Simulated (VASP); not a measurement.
# Si (a cell with a defect) in VASP: a series of runs, part 2 of 2

VASP 6.6.1.

### 3 Single point, PBE+D3(BJ), collinear spin

Contents of INCAR:

```
SYSTEM = Si
PREC = Accurate ; ENCUT = 400
EDIFF = 1E-6 ; ISMEAR = 0
SIGMA = 0.05 ; LREAL = Auto
LASPH = .True. ; NELM = 200
ALGO = Normal ; ISIF = 2
LWAVE = .False. ; LCHARG = .True.
ISPIN = 2 ; MAGMOM = 0 0 0 0 0 0 0 0 0 0 0 0 0 0 0 0 0 0 0 0 0 0 0 0 0 0 0 0 0 0 0 0 0 0 0 0 0 0 0 1 0 0 0 0 0 0 0 0 0 0 0 0 0 0 0 0 0 0 0 0 0 0 0
LORBIT = 11 ; GGA = PE
IVDW = 12 ; LELF = .True.
LVHAR = .True. ; NELECT = 253.0
NBANDS = 167 ; GGA_COMPAT = .False.
```

Contents of KPOINTS:

```
regular mesh
0
Gamma
  1 1 1
  0 0 0
```

Contents of POSCAR:

```
Si
1.0
   10.8600000000      0.0000000000      0.0000000000
    0.0000000000     10.8600000000      0.0000000000
    0.0000000000      0.0000000000     10.8600000000
Si
63
Direct
    0.4994416274      0.0009256642     -0.0009255637
    0.6246702728      0.1253297272      0.1246887223
    0.7490743358      0.2505583726     -0.0009255637
    0.8750002729      0.3749995980      0.1249997271
    0.7500214862     -0.0000214862      0.2499785138
    0.8753112777      0.1253297272      0.3753297272
   -0.0000213784     -0.0000210963      0.0000213784
    0.1253298576      0.1253297304      0.1253115837
    0.2502431045      0.2502434145     -0.0004759344
    0.3750000681      0.3749999319      0.1249999969
    0.4997565855      0.4997568955     -0.0004759344
    0.6246702696      0.6246701424      0.1253115837
    0.7500210963      0.7500213784      0.0000213784
    0.8750001249      0.8749998751      0.1249998751
    0.2505587398      0.0009250866      0.2509250866
    0.3744787746      0.1276695250      0.3776695250
    0.4997567570      0.2502432430      0.2504760658
    0.6223304750      0.3755212254      0.3776695250
    0.7490749134      0.4994412602      0.2509250866
    0.8746884163      0.6246701424      0.3753297304
    0.4997567570      0.0004760658      0.5002432430
    0.6223304750      0.1276695250      0.6255212254
    0.7495239342      0.2502432430      0.5002432430
    0.8750000031      0.3749999319      0.6249999319
    0.7490749134      0.0009250866      0.7494412602
    0.8746884163      0.1253297304      0.8746701424
    0.0009253208      0.4994418854     -0.0009253208
    0.1253297357      0.6246702643      0.1246888191
    0.2505581146      0.7490746792     -0.0009253208
    0.3750004020      0.8749997271      0.1249997271
    0.0009255637      0.2505583726      0.2509256642
    0.1276697146      0.3744790002      0.3776698331
    0.2502433417      0.4997566583      0.2504759560
    0.3755209998      0.6223302854      0.3776698331
    0.4994416274      0.7490744363      0.2509256642
    0.6246702728      0.8746887223      0.3753297272
    0.0009255637      0.0009256642      0.5005583726
    0.1276697146      0.1276698331      0.6244790002
    0.2577621634      0.2577620243      0.5077620243
    0.2577621999      0.4922378001      0.7422378001
    0.4922379757      0.4922378366      0.5077620243
    0.6223301669      0.6223302854      0.6244790002
    0.7490743358      0.7490744363      0.5005583726
    0.8750002729      0.8749997271      0.6249995980
    0.2502433417      0.0004759560      0.7497566583
    0.3755209998      0.1276698331      0.8723302854
    0.4922379757      0.2577620243      0.7422378366
    0.6223301669      0.3744790002      0.8723302854
    0.7495240440      0.4997566583      0.7497566583
    0.8753111809      0.6246702643      0.8746702643
   -0.0000213784      0.7500213784      0.2499789037
    0.1253298576      0.8753115837      0.3753297304
    0.0004759344      0.4997568955      0.5002434145
    0.1276696874      0.6223303126      0.6255215778
    0.2502431045      0.7495240656      0.5002434145
    0.3750000681      0.8749999969      0.6249999319
    0.0004759344      0.2502434145      0.7497568955
    0.1276696874      0.3755215778      0.8723303126
    0.3744784222      0.6223303126      0.8723303126
    0.4997565855      0.7495240656      0.7497568955
    0.6246702696      0.8753115837      0.8746701424
    0.0009253208      0.7490746792      0.7494418854
    0.1253297357      0.8746888191      0.8746702643
```

Potentials or basis: VASP PAW PBE potentials, release 64 (Si).

On the command line:

```bash
cat potpaw_PBE.64/Si/POTCAR > POTCAR
mpirun -np 1 vasp_gam > vasp.out
```

Wall time 7.9 min (1 thread of Intel Xeon Platinum 8259CL at 2.50GHz (Skylake/Cascade Lake), shared host); peak memory 1 GiB.

The run converged. Its results:

```
Free energy                                           : -345.7567 eV
Largest force                                         : 0.027 eV/Å
Net moment                                            : 3.00 μB per cell
Site moments                                          : Si +0.02, +0.00, +0.01, -0.00, +0.16 μB
Valence electrons inside the program's atomic spheres : Si 1.69, 1.70, 1.65
Dispersion energy per atom                            : -0.317 eV
```

Forces on the atoms (eV/Å):
```
Si  -0.003 -0.005  0.005
Si  -0.001  0.001  0.006
Si   0.005  0.003  0.005
Si   0.000  0.000  0.000
Si   0.000  0.000  0.000
Si  -0.006  0.001  0.001
Si   0.000  0.000  0.000
Si   0.001  0.001 -0.006
Si   0.005  0.005 -0.007
Si   0.000  0.000  0.000
Si  -0.005 -0.005 -0.007
Si  -0.001 -0.001 -0.006
Si   0.000  0.000  0.000
Si   0.000  0.000  0.000
Si   0.003 -0.005 -0.005
Si   0.003  0.016  0.016
Si  -0.005  0.005  0.007
Si  -0.016 -0.003  0.016
Si   0.005 -0.003 -0.005
Si   0.006 -0.001  0.001
Si  -0.005  0.007  0.005
Si  -0.016  0.016 -0.003
Si  -0.007  0.005  0.005
Si   0.000  0.000  0.000
Si   0.005 -0.005 -0.003
Si   0.006  0.001 -0.001
Si  -0.005 -0.003  0.005
Si   0.001 -0.001  0.006
Si   0.003  0.005  0.005
Si   0.000  0.000  0.000
Si  -0.005  0.003 -0.005
Si   0.016  0.003  0.016
Si   0.005 -0.005  0.007
Si  -0.003 -0.016  0.016
Si  -0.003  0.005 -0.005
Si  -0.001  0.006  0.001
Si  -0.005 -0.005  0.003
Si   0.016  0.016  0.003
Si  -0.016 -0.016 -0.016
Si  -0.016  0.016  0.016
Si   0.016  0.016 -0.016
Si  -0.016 -0.016  0.003
Si   0.005  0.005  0.003
Si   0.000  0.000  0.000
Si   0.005  0.007 -0.005
Si  -0.003  0.016 -0.016
Si   0.016 -0.016  0.016
Si  -0.016  0.003 -0.016
Si  -0.007 -0.005 -0.005
Si  -0.006 -0.001 -0.001
Si   0.000  0.000  0.000
Si   0.001 -0.006  0.001
Si   0.007 -0.005  0.005
Si   0.016 -0.016 -0.003
Si   0.005 -0.007  0.005
Si   0.000  0.000  0.000
Si   0.007  0.005 -0.005
Si   0.016 -0.003 -0.016
Si   0.003 -0.016 -0.016
Si  -0.005 -0.007 -0.005
Si  -0.001 -0.006 -0.001
Si  -0.005  0.005 -0.003
Si   0.001  0.006 -0.001
```

Levels at points of the mesh, in eV from the Fermi level:
Spin up:
```csv
k point,band 126,band 127,band 128,band 129,band 130,band 131
"(0.00, 0.00, 0.00)",-0.11,-0.11,-0.11,0.11,0.11,0.16
```
Spin down:
```csv
k point,band 121,band 122,band 123,band 124,band 125,band 126,band 127,band 128,band 129,band 130
"(0.00, 0.00, 0.00)",-1.70,-1.70,-0.81,-0.81,-0.81,0.14,0.14,0.14,0.14,0.14
```

Caveat: the k points lie up to 0.58 Å⁻¹ apart; the cell carries a net charge on a neutralising background, which shifts energy and pressure; the cell is charged against a uniform background, so pressure and absolute levels hang on convention.
